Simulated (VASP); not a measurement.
**BiP with PBE + D3(BJ): from relaxation to properties**

Aim: relax BiP, then compute properties on the relaxed cell. The steps: rough relaxation of the start cell, relaxing cell and atoms (PBE + D3(BJ)), second relaxation, density, ELF and potential (PBE + D3(BJ)), band structure (PBE + D3(BJ)), total and projected DOS (PBE + D3(BJ)), field gradients at the nuclei (PBE + D3(BJ)), band structure (TB-mBJ), volume scan with PBE + D3(BJ), fit for PBE + D3(BJ) and total energy, forces and stress (PBE + D3(BJ)), changed input. The cell is invented: it takes the structure of COD entry 9008831, AlP (space group 216 there), with some of its atoms replaced by other elements, volume scaled by an estimate. It may not be a known or stable phase.

Main program and level: VASP 6.6.1; PBE with D3(BJ); plane waves and PAW (Bi_d, P), in the first sound run; inputs show where later runs differ.

### 1. Starting point

Before any relaxation, the start is as follows. Symmetry: F-43m, No. 216, cubic system. Conventional cell: a = 6.021 Å, b = 6.021 Å, c = 6.021 Å, α = 90.00°, β = 90.00°, γ = 90.00°. Nearest to Bi lie 4 P at 2.61 Å. P has 4 Bi at 2.61 Å nearest. It derives from AlP. it takes the structure of COD entry 9008831, AlP (space group 216 there), with some of its atoms replaced by other elements, volume scaled by an estimate. Farther neighbours are not listed.

### 2. Rough relaxation of the start cell

The start is only an estimate, so a cheap relaxation brings it near a minimum before any careful run. PBE, the usual starting point, adds the gradient of the density. A dispersion term adds the long-range attraction that semilocal functionals lack. D3 with Becke-Johnson damping keeps a finite attraction at short range.

INCAR reads:

```
SYSTEM = BiP
PREC = Normal
ENCUT = 400
EDIFF = 1E-05
NELM = 60
ISMEAR = -1
SIGMA = 0.05
LREAL = .FALSE.
ALGO = Fast
GGA = PE
IVDW = 12
NBANDS = 16
LORBIT = 11
LWAVE = .FALSE.
LCHARG = .FALSE.
IBRION = 2
NSW = 40
ISIF = 3
EDIFFG = -0.04
```

POSCAR reads:

```
BiP
1.0
    0.0000000000      3.0106150000      3.0106150000
    3.0106150000      0.0000000000      3.0106150000
    3.0106150000      3.0106150000      0.0000000000
Bi P
1 1
Direct
    0.0000000000      0.0000000000      0.0000000000
    0.2500000000      0.2500000000      0.2500000000
```

KPOINTS reads:

```
Automatic mesh
0
Gamma
5 5 5
0 0 0
```

Potentials, in the order of the species: Bi_d and P (PBE family, release 64).

On the command line:

```sh
mpirun -np 1 vasp_std
```

What it wrote:

```text
[banner, memory and clock lines left out]
running    1 mpi-ranks, on    1 nodes
 distrk:  each k-point on    1 cores,    1 groups
 distr:  one band on    1 cores,    1 groups

 POSCAR found type information on POSCAR BiP
 POSCAR found :  2 types and       2 ions
 LDA part: xc-table for (Slater+PW92), standard interpolation
 POSCAR, INCAR and KPOINTS ok, starting setup
 FFT: planning ... GRIDC
 FFT: planning ... GRID_SOFT
 FFT: planning ... GRID
 WAVECAR not read
 entering main loop
       N       E                     dE             d eps       ncg     rms          rms(c)
DAV:   1     0.142015153438E+03    0.14202E+03   -0.90484E+03   320   0.111E+03
DAV:   2     0.873099247875E+00   -0.14114E+03   -0.13878E+03   352   0.315E+02
DAV:   3    -0.820864013852E+01   -0.90817E+01   -0.90632E+01   400   0.870E+01
DAV:   4    -0.841057797047E+01   -0.20194E+00   -0.20192E+00   392   0.147E+01
DAV:   5    -0.841955589216E+01   -0.89779E-02   -0.89779E-02   472   0.263E+00    0.453E+00
RMM:   6    -0.807256332679E+01    0.34699E+00   -0.42895E-01   324   0.353E+00    0.274E+00
RMM:   7    -0.806012426166E+01    0.12439E-01   -0.11097E-01   353   0.200E+00    0.148E+00
RMM:   8    -0.805882470980E+01    0.12996E-02   -0.22605E-02   389   0.117E+00    0.928E-02
RMM:   9    -0.805920159648E+01   -0.37689E-03   -0.44519E-03   362   0.468E-01    0.671E-02
RMM:  10    -0.805925203422E+01   -0.50438E-04   -0.54893E-04   416   0.212E-01    0.282E-02
RMM:  11    -0.805925787741E+01   -0.58432E-05   -0.68783E-05   315   0.610E-02
   1 F= -.88600673E+01 E0= -.88534037E+01  d E =-.886007E+01
 curvature:   0.00 expect dE= 0.000E+00 dE for cont linesearch  0.000E+00
 trial: gam= 0.00000 g(F)=  0.802E-46 g(S)=  0.129E+01 ort = 0.000E+00 (trialstep = 0.100E+01)
 search vector abs. value=  0.129E+01
 bond charge predicted
       N       E                     dE             d eps       ncg     rms          rms(c)
DAV:   1    -0.225591608365E+02   -0.14500E+02   -0.52438E+02   416   0.453E+02    0.191E+01
RMM:   2    -0.112839167573E+02    0.11275E+02   -0.22410E+01   332   0.601E+01    0.886E+00
RMM:   3    -0.841552078215E+01    0.28684E+01   -0.16255E+01   329   0.510E+01    0.147E+00
RMM:   4    -0.849732580946E+01   -0.81805E-01   -0.16826E+00   364   0.122E+01    0.611E-01
RMM:   5    -0.852745054771E+01   -0.30125E-01   -0.47469E-01   399   0.800E+00    0.675E-01
RMM:   6    -0.856640843865E+01   -0.38958E-01   -0.18625E-01   346   0.505E+00    0.835E-01
RMM:   7    -0.853083321976E+01    0.35575E-01   -0.83282E-02   337   0.399E+00    0.440E-01
RMM:   8    -0.852877712072E+01    0.20561E-02   -0.23767E-02   387   0.186E+00    0.170E-01
RMM:   9    -0.852947368675E+01   -0.69657E-03   -0.72835E-03   413   0.872E-01    0.169E-01
RMM:  10    -0.852909722583E+01    0.37646E-03   -0.20655E-03   336   0.573E-01    0.997E-02
RMM:  11    -0.852964286660E+01   -0.54564E-03   -0.12636E-03   336   0.282E-01    0.208E-01
RMM:  12    -0.852965624417E+01   -0.13378E-04   -0.16891E-03   320   0.482E-01    0.202E-01
RMM:  13    -0.852961683695E+01    0.39407E-04   -0.91634E-04   372   0.309E-01    0.136E-01
RMM:  14    -0.852949625177E+01    0.12059E-03   -0.79564E-05   340   0.963E-02    0.112E-01
RMM:  15    -0.852941844391E+01    0.77808E-04   -0.39208E-05   277   0.629E-02    0.960E-02
RMM:  16    -0.852922610340E+01    0.19234E-03   -0.24532E-04   334   0.159E-01    0.477E-02
RMM:  17    -0.852915212360E+01    0.73980E-04   -0.32558E-04   339   0.175E-01    0.178E-02
RMM:  18    -0.852915260672E+01   -0.48312E-06   -0.29712E-05   274   0.468E-02
   2 F= -.91088255E+01 E0= -.91028987E+01  d E =-.248758E+00
 trial-energy change:   -0.248758  1 .order   -0.367411   -1.293416    0.558594
 step:   0.6067(harm=  0.6984)  dis= 0.00000  next Energy=    -9.225906 (dE=-0.366E+00)
 bond charge predicted
       N       E                     dE             d eps       ncg     rms          rms(c)
DAV:   1    -0.110252138862E+02   -0.24961E+01   -0.58084E+01   408   0.993E+01    0.853E+00
RMM:   2    -0.889021537493E+01    0.21350E+01   -0.37260E+00   339   0.247E+01    0.331E+00
RMM:   3    -0.853196096812E+01    0.35825E+00   -0.14880E+00   323   0.139E+01    0.529E-01
RMM:   4    -0.855208767404E+01   -0.20127E-01   -0.20558E-01   390   0.329E+00    0.544E-01
RMM:   5    -0.855613822457E+01   -0.40506E-02   -0.24200E-02   367   0.154E+00    0.238E-01
RMM:   6    -0.855797813537E+01   -0.18399E-02   -0.15992E-02   361   0.124E+00    0.908E-02
RMM:   7    -0.855826521011E+01   -0.28707E-03   -0.34457E-03   406   0.611E-01    0.432E-02
RMM:   8    -0.855829320630E+01   -0.27996E-04   -0.78652E-04   398   0.234E-01    0.270E-02
RMM:   9    -0.855830305745E+01   -0.98511E-05   -0.14072E-04   358   0.872E-02    0.183E-02
RMM:  10    -0.855830279610E+01    0.26135E-06   -0.24601E-05   241   0.442E-02
   3 F= -.92147691E+01 E0= -.92066898E+01  d E =-.354702E+00
 curvature:  -0.32 expect dE=-0.365E-05 dE for cont linesearch -0.365E-05
 trial: gam=-0.00298 g(F)=  0.103E-44 g(S)=  0.115E-04 ort = 0.386E-02 (trialstep = 0.921E+00)
 search vector abs. value=  0.203E-09
 reached required accuracy - stopping structural energy minimisation
```

Elapsed: 16 s, on 1 MPI rank of AMD EPYC 7R43, shared host; peak memory 0.11 GiB.

The logs omit lines about the potential files and the build; timing stands in the text.

OUTCAR, selected parts (step 2):

```text
ion  position               nearest neighbor table
   1  0.000  0.000  0.000-   2 2.61   2 2.61   2 2.61   2 2.61
   2  0.250  0.250  0.250-   1 2.61   1 2.61   1 2.61   1 2.61

  LATTYP: Found a face centered cubic cell.
 ALAT       =     6.0212300000

 Subroutine GETGRP returns: Found 24 space group operations
 (whereof 24 operations were pure point group operations)

The static configuration has the point symmetry T_d .

 Found     10 irreducible k-points:

   k-points           NKPTS =     10   k-points in BZ     NKDIM =     10   number of bands    NBANDS=     16

   dimension x,y,z NGX =    24 NGY =   24 NGZ =   24
   dimension x,y,z NGXF=    48 NGYF=   48 NGZF=   48

   ENCUT  =  400.0 eV  29.40 Ry    5.42 a.u.   6.94  6.94  6.94*2*pi/ulx,y,z

   NELECT =      20.0000    total number of electrons

 k-points in reciprocal lattice and weights: Automatic mesh
   0.00000000  0.00000000  0.00000000       0.008
   0.20000000  0.00000000  0.00000000       0.064
   0.40000000  0.00000000  0.00000000       0.064
   0.20000000  0.20000000  0.00000000       0.048
   0.40000000  0.20000000  0.00000000       0.192
  -0.40000000  0.20000000  0.00000000       0.192
  -0.20000000  0.20000000  0.00000000       0.096
   0.40000000  0.40000000  0.00000000       0.048
  -0.40000000  0.40000000  0.00000000       0.096
  -0.40000000  0.40000000  0.20000000       0.192

 Edisp (eV)   -0.57967

 average (electrostatic) potential at core
       1-106.5539       2 -83.9635

 E-fermi :   4.7527

 k-point     1 :       0.0000    0.0000    0.0000
  band No.  band energies     occupation
    ...
      6      -8.5576      2.00000
      7      -1.3083      2.00000
      8       2.8491      2.00000
      9       2.8491      2.00000
     10       2.8491      2.00000
     11       5.5594      0.00000
     12       5.5594      0.00000
     13       5.5594      0.00000
     14       8.9399      0.00000
     15      12.0398      0.00000
    ...

 k-point     2 :       0.2000    0.0000    0.0000
  band No.  band energies     occupation
    ...
      6      -8.2380      2.00000
      7      -2.3948      2.00000
      8       2.4631      2.00000
      9       2.4631      2.00000
     10       2.6654      2.00000
     11       6.1095      0.00000
     12       6.1095      0.00000
     13       6.2702      0.00000
     14      10.3221      0.00000
     15      11.2688      0.00000
    ...

 k-point     3 :       0.4000    0.0000    0.0000
  band No.  band energies     occupation
    ...
      6      -7.4931      2.00000
      7      -4.0517      2.00000
      8       2.0237      2.00000
      9       2.0237      2.00000
     10       2.2042      2.00000
     11       6.6265      0.00000
     12       6.6265      0.00000
     13       8.3424      0.00000
     14      10.6705      0.00000
     15      11.9640      0.00000
    ...

 Edisp (eV)   -0.65647

  Total       0.01262     0.01262     0.01262     0.00000    -0.00000     0.00000
  in kB       0.30941     0.30941     0.30941     0.00000    -0.00000     0.00000
  external pressure =        0.31 kB  Pullay stress =        0.00 kB

  energy-cutoff  :      400.00
  volume of cell :       65.34
      direct lattice vectors                 reciprocal lattice vectors
    -0.000000000  3.196869889  3.196869889    -0.156402987  0.156402987  0.156402987
     3.196869889 -0.000000000  3.196869889     0.156402987 -0.156402987  0.156402987
     3.196869889  3.196869889 -0.000000000     0.156402987  0.156402987 -0.156402987

 POSITION                                       TOTAL-FORCE (eV/Angst)
 -----------------------------------------------------------------------------------
      0.00000      0.00000      0.00000        -0.000000     -0.000000     -0.000000
      1.59843      1.59843      1.59843         0.000000      0.000000      0.000000
 -----------------------------------------------------------------------------------
    total drift:                                0.000001      0.000001      0.000001

  FREE ENERGIE OF THE ION-ELECTRON SYSTEM (eV)
  ---------------------------------------------------
  free  energy   TOTEN  =        -9.2147691219 eV

  energy  without entropy=       -9.1986104473  energy(sigma->0) =       -9.20668978

 reached required accuracy - stopping structural energy minimisation

 total charge
# of ion       s       p       d       tot
------------------------------------------
    1        1.588   1.213   9.936  12.737
    2        1.110   1.345   0.000   2.455
--------------------------------------------------
tot          2.699   2.558   9.936  15.192

[... 3 further parts left out ...]
```

The k-mesh is coarse for a metal. This relaxation is a rough one on cheap settings, only to bring the start near its minimum. After so large a change of volume the plane waves of the start cell no longer fit, so the final stress carries a basis-set error. The run keeps the 24 symmetry operations of its start, so it cannot find a distortion of lower symmetry.

The steps of the relaxation:

```
step  energy less that of the first step (eV)  largest force (eV/Å)  pressure (GPa)  volume (Å³)
   1                                   0.0000                0.0000           12.41        54.58
   2                                  -0.2488                0.0000           -4.01        73.03
   3                                  -0.3547                0.0000            0.03        65.34
```

```
conventional cell, symmetrised  before  after   change
                         a (Å)   6.021  6.394   +6.2 %
                         b (Å)   6.021  6.394   +6.2 %
                         c (Å)   6.021  6.394   +6.2 %
              volume (Å³/atom)   27.29  32.67  +19.7 %
```

The relaxed structure:

```
Bi P
1.0
     0.00000    3.19687    3.19687
     3.19687    0.00000    3.19687
     3.19687    3.19687    0.00000
Bi P
1 1
Direct
  0.00000 0.00000 0.00000
  0.25000 0.25000 0.25000
```

This step gave:

* electrons: 20
* bands: 16
* irreducible k-points: 10
* symmetry operations: 24
* free energy (TOTEN): -9.215 eV
* energy at zero smearing: -9.207 eV
* Fermi energy: 4.753 eV
* pressure: 0.03094 GPa
* metallic: yes
* SCF cycles over all ionic steps: 39

It ends with forces that vanish by symmetry and a pressure of 0.03 GPa.

(Continued in part 2 of 6.)

[Lines on the potential files, build, host, timing and source positions are cut from VASP's logs without a mark.]

[Logs are printed without paths, hosts, clocks, repeated set-up lines and the standing remarks that a program may print on its own settings, such as how far it seeks lower states.]

[Hosts, paths, dates, database ids (printed as entryN), source tags and the programs' standing remarks are cut or masked in the printed files.]

[A measured line is paired with the nearest computed mode of its activity, which favours agreement.]

[In band tables of VASP the shares of atoms and orbitals are scaled to a sum of 1 inside the atoms' spheres.]
